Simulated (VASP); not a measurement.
Level of theory: r2SCAN meta-GGA, VASP's PBE PAW potentials (set 64) (plane waves; VASP).

A VASP calculation is set up with these files.

### POSCAR
```
PbO monolayer
1
    4.0049115914     0.0000000000     0.0000000000
    0.0000000000     4.0049115914     0.0000000000
   -0.0000000000     0.0000000000    19.2422432543
Pb O
2 2
Direct
  0.5000000000   0.0000000000   0.4379985703
  1.0000000000   0.5000000000   0.5620014297
  0.5000000000   0.5000000000   0.5000000000
  0.0000000000   0.0000000000   0.5000000000
```

### INCAR
```
SYSTEM = PbO monolayer
PREC = Normal; ENCUT = 500; LREAL = F
LASPH = T
EDIFF = 1E-6; NELM = 100; NELMIN = 4
ALGO = Normal; LMAXMIX = 4; LMIXTAU = T
ISMEAR = 0; SIGMA = 0.05
METAGGA = R2SCAN
LWAVE = F; LCHARG = F; LORBIT = 11
LVHAR = T
```

### KPOINTS
```
Automatic mesh
0
Gamma
12 12 1
0 0 0
```

POTCAR, in this order: Pb_d O (PBE.64 set). Program: vasp_std. Read from the step before: WAVECAR.

The resulting files:

**OSZICAR**
```
       N       E                     dE             d eps       ncg     rms          rms(c)
DAV:   1    -0.129396111453E+03   -0.12940E+03   -0.23400E-03  1600   0.748E-01    0.140E-03
DAV:   2    -0.129396116064E+03   -0.46112E-05   -0.13778E-06  1320   0.161E-02    0.791E-04
DAV:   3    -0.129396106866E+03    0.91977E-05   -0.65893E-07   904   0.122E-02    0.338E-04
DAV:   4    -0.129396112052E+03   -0.51861E-05   -0.41706E-07   928   0.788E-03    0.122E-04
DAV:   5    -0.129396113199E+03   -0.11466E-05   -0.20489E-07   912   0.596E-03    0.536E-05
DAV:   6    -0.129396114015E+03   -0.81661E-06   -0.13997E-07   896   0.517E-03
   1 F= -.12939611E+03 E0= -.12939611E+03  d E =-.964860E-11
```

OUTCAR:
```
------------------------ aborting loop because EDIFF is reached ----------------------------------------
  FORCE on cell =-STRESS in cart. coord.  units (eV):
  Direction    XX          YY          ZZ          XY          YZ          ZX
  --------------------------------------------------------------------------------------
  Total       -0.5670343     -0.5670343     -0.1440169      0.0000000      0.0000000      0.0000000
  in kB       -2.9435967     -2.9435967     -0.7476229      0.0000000      0.0000000      0.0000000
  external PRESSURE =      -2.2116054 kB  Pullay stress =       0.0000000 kB
  volume of cell :      308.63
      direct lattice vectors                 reciprocal lattice vectors
     4.004911591  0.000000000  0.000000000     0.249693402  0.000000000  0.000000000
     0.000000000  4.004911591  0.000000000     0.000000000  0.249693402  0.000000000
     0.000000000  0.000000000 19.242243254     0.000000000  0.000000000  0.051968993
 POSITION                                       TOTAL-FORCE (eV/Angst)
 -----------------------------------------------------------------------------------
      2.00246      0.00000      8.42808         0.000000     -0.000000      0.026797
      0.00000      2.00246     10.81417         0.000000     -0.000000     -0.026797
      2.00246      2.00246      9.62112         0.000000      0.000000      0.000000
      0.00000      0.00000      9.62112         0.000000     -0.000000      0.000000
 -----------------------------------------------------------------------------------
    total drift:                                0.000000      0.000000      0.000000
  FREE ENERGIE OF THE ION-ELECTRON SYSTEM (eV)
  ---------------------------------------------------
  free  energy   TOTEN  =      -129.3961140154 eV

  energy  without entropy=     -129.3961140154  energy(sigma->0) =     -129.39611402

 total charge

# of ion       s       p       d       tot
------------------------------------------
    1        1.364   0.604   9.866  11.834
    2        1.364   0.604   9.866  11.834
    3        1.581   3.419   0.000   5.000
    4        1.581   3.419   0.000   5.000
--------------------------------------------------
tot          5.891   8.047  19.731  33.669
```
(Selected blocks of OUTCAR.)

### OUTCAR
```
 val. band max:       -2.4389238041   @ k =   0.0000   0.0000   0.0000

 cond. band min:       0.5757191295   @ k =   0.0000   0.0000   0.0000


 Fermi energy:        -2.2271547420

 k-point     1 :       0.0000    0.0000    0.0000
  band No.  band energies     occupation
      1     -21.1482      2.00000
      2     -20.5665      2.00000
      3     -18.3612      2.00000
      4     -18.3612      2.00000
      5     -18.3394      2.00000
      6     -18.3027      2.00000
      7     -18.2320      2.00000
      8     -18.2067      2.00000
      9     -18.2067      2.00000
     10     -18.1785      2.00000
     11     -18.1680      2.00000
     12     -16.9816      2.00000
     13      -9.8044      2.00000
     14      -7.5322      2.00000
     15      -6.0922      2.00000
     16      -6.0922      2.00000
     17      -3.6370      2.00000
     18      -3.5862      2.00000
     19      -3.5862      2.00000
     20      -2.4389      2.00000
     21       0.5757      0.00000
     22       0.6401      0.00000
     23       2.5033      0.00000
     24       2.8915      0.00000

 k-point     2 :       0.0833    0.0000    0.0000
  band No.  band energies     occupation
      1     -21.1336      2.00000
      2     -20.5725      2.00000
      3     -18.3604      2.00000
      4     -18.3583      2.00000
      5     -18.3353      2.00000
      6     -18.2983      2.00000
      7     -18.2422      2.00000
      8     -18.2062      2.00000
      9     -18.1995      2.00000
     10     -18.1688      2.00000
     11     -18.1611      2.00000
     12     -16.9975      2.00000
     13      -9.7963      2.00000
     14      -7.5882      2.00000
     15      -6.1041      2.00000
     16      -6.0527      2.00000
     17      -3.8013      2.00000
     18      -3.6331      2.00000
     19      -3.5225      2.00000
     20      -2.4444      2.00000
     21       0.7126      0.00000
     22       0.7949      0.00000
     23       2.5688      0.00000
     24       2.9636      0.00000
...
```

This is a single-point run, converged electronically, on a geometry that is not fully relaxed: forces of 0.027 eV/Å and some in-plane stress remain.  Unless said otherwise, spin-orbit coupling is left out, though it shifts the bands of the heavy elements here.

The cell is a sheet with vacuum, built from PbO (litharge).
